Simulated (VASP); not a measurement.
ScICl2:

```
Sc I Cl
1.0
     3.70414    0.00000    0.00000
    -1.85207    3.20788    0.00000
     0.00000    0.00000    9.70239
Sc I Cl
1 1 2
Direct
  0.33333 0.66667 0.00000
  0.66667 0.33333 0.50000
  0.33333 0.66667 0.67895
  0.33333 0.66667 0.32105
```

The cell was built by a generator and needn't be a form met in nature.

The cell isn't the ideal one: species swapped into the NbInS2 type (P-6m2, No. 187).

```yaml
Program: VASP 6.6.1
Task: relaxation of cell and atoms
Functional: PBE
Potentials_or_basis: VASP PAW PBE potentials, release 64 (Sc_sv, I, Cl)
Cutoff: 600 eV
k_mesh: 6 × 6 × 2
Occupations: gaussian, width 0.1 eV
Spin: no spin polarisation
```

At the start: pressure 6.3 GPa; volume 28.82 Å³/atom.

**Question.** How do energy, volume and symmetry change on relaxing?

**Answer.** Over 30 steps the energy falls by 1309.4 meV/atom and the volume is 38.40 Å³/atom (+33.2 %); space group P-6m2 (No. 187, to 0.05 Å).

The path:
```csv
step,energy change (eV),largest force (eV/Å),pressure (GPa),volume (Å³)
1,0.0000,3.7824,6.26,115.29
2,-1.3890,2.5503,-1.87,135.09
3,-1.7127,2.3117,-3.85,146.85
4,-2.0562,2.3926,-5.14,172.32
5,-3.4927,2.5261,-3.96,170.37
6,6.1472,25.8273,29.43,159.65
7,-3.3781,2.5511,-3.80,169.70
8,-4.0962,1.4528,3.07,165.46
9,-4.1817,1.3535,-1.18,167.47
10,-4.2623,0.6005,0.06,166.77
11,-4.2656,0.3464,0.46,166.57
12,-4.2959,0.1152,0.62,168.22
13,-4.3286,0.7079,1.31,173.19
14,-4.3391,0.6890,1.23,173.86
15,-4.3683,0.6370,1.02,175.85
16,-4.4171,0.5497,0.65,179.85
17,-4.4829,0.4321,0.12,187.87
18,-4.5306,0.3906,-0.32,204.00
19,-4.4536,1.0810,0.21,236.65
20,-4.5363,0.4507,-1.35,239.08
21,-4.5414,0.1798,-1.07,238.60
22,-4.5930,0.1934,-1.13,232.20
23,-4.7593,0.2318,-1.31,213.52
24,-5.0981,0.3009,-1.36,178.40
25,-4.3322,0.2578,6.23,117.33
26,-5.1829,0.3227,-1.16,167.27
27,-5.2186,0.3648,-0.22,148.66
28,-5.2283,0.3476,-0.68,155.43
29,-5.0941,1.6786,2.76,146.94
30,-5.2377,0.0047,-0.09,153.61
```

Final structure:
```cif
data_structure
_symmetry_space_group_name_H-M 'P 1'
_symmetry_Int_Tables_number 1
_cell_length_a 3.6823
_cell_length_b 3.6823
_cell_length_c 13.0815
_cell_angle_alpha 90.000
_cell_angle_beta 90.000
_cell_angle_gamma 120.000
_cell_volume 153.61
loop_
_atom_site_label
_atom_site_type_symbol
_atom_site_fract_x
_atom_site_fract_y
_atom_site_fract_z
_atom_site_occupancy
Sc1 Sc 0.33333 0.66667 0.00000 1
I1 I 0.66667 0.33333 0.50000 1
Cl1 Cl 0.33333 0.66667 0.82648 1
Cl2 Cl 0.33333 0.66667 0.17352 1
```

Caveat: the volume moved by over 15 % at a fixed basis, so the end points are rough; this functional lacks dispersion, which binds the layers, so the pressure and a relaxed spacing across them are unreliable, and here the layers came unbound.

Run time: the PBE cell relaxation behind this (4 atoms in its input) took 37 min of wall time on one MPI rank of AMD EPYC 7R43 (Zen 3). Launch command: `mpirun -np 1 vasp_std > vasp.out`. The host was shared with other jobs, which can slow a run.
